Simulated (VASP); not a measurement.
OSZICAR of a VASP run on C$_{3}$Sb$_{2}$:

OSZICAR:
```
       N       E                     dE             d eps       ncg     rms          rms(c)
DAV:   1    -0.714685515408E+02   -0.71469E+02   -0.65711E-05  1020   0.404E-02    0.102E-02
DAV:   2    -0.714685962325E+02   -0.44692E-04   -0.33202E-04  1132   0.678E-02    0.204E-02
DAV:   3    -0.714685397499E+02    0.56483E-04   -0.19106E-04  1216   0.526E-02    0.299E-03
DAV:   4    -0.714685400395E+02   -0.28953E-06   -0.68620E-06   996   0.123E-02
   1 F= -.73691121E+02 E0= -.73690914E+02  d E =-.620160E-03
```

Problem. Which electronic solver shows in the log?

Solution. It is blocked Davidson (ALGO = Normal, or the opening steps of other solvers). The INCAR had ALGO = Normal.

Problem. Can the final energy be trusted as converged?

Solution. Self-consistency was reached. It stopped with EDIFF = 1E-6, NELM = 100 (PBE GGA with D3 dispersion (Becke-Johnson damping), plane waves, VASP's PBE PAW potentials (set 64)). This is a static calculation at fixed atoms, so the energy is converged for this geometry only. The geometry is not a relaxed one: the largest force is 0.34 eV/Å.

The cell is no compound but a graphene sheet on a thin antimony slab, strained to one in-plane lattice, with vacuum above and below.
